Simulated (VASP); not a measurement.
```
CELL_PARAMETERS angstrom
      1.49891    -2.59619     0.00000
      1.49891     2.59619     0.00000
      0.00000     0.00000     3.27111
ATOMIC_POSITIONS crystal
  Al 0.00000 0.00000 0.00000
  B  0.33333 0.66667 0.50000
  B  0.66667 0.33333 0.50000
```

Method: PBEsol GGA, VASP's PBE PAW potentials (set 64) (plane waves; VASP 6.6.1). Run with 600 eV cut-off, 12×12×10 Γ-centred mesh, first-order Methfessel-Paxton smearing of 0.10 eV, potentials Al B.

Each relaxation starts from this cell; other phases were not tried.

Q: The cell is relaxed at 15 GPa. What happens?

A: The volume per atom goes from 8.49 to 7.90 Å³ (-6.9 %), and the cell becomes a = 2.9409 Å, b = 2.9409 Å, c = 3.1645 Å, α = 90.00°, β = 90.00°, γ = 120.00°, space group P6/mmm.

Q: The cell is relaxed at 20 GPa. What happens?

A: The volume per atom goes from 8.49 to 7.74 Å³ (-8.8 %), and the cell becomes a = b = 2.924 Å, c = 3.136 Å, α = β = 90.00°, γ = 120.00°, space group P6/mmm.

Failed runs are left out, and for metals the shear rows, which the mesh's noise covers.

The compound is AlB2 in the AlB2 type structure. The electron count is odd and the run is not spin-polarised, which forces a metal.
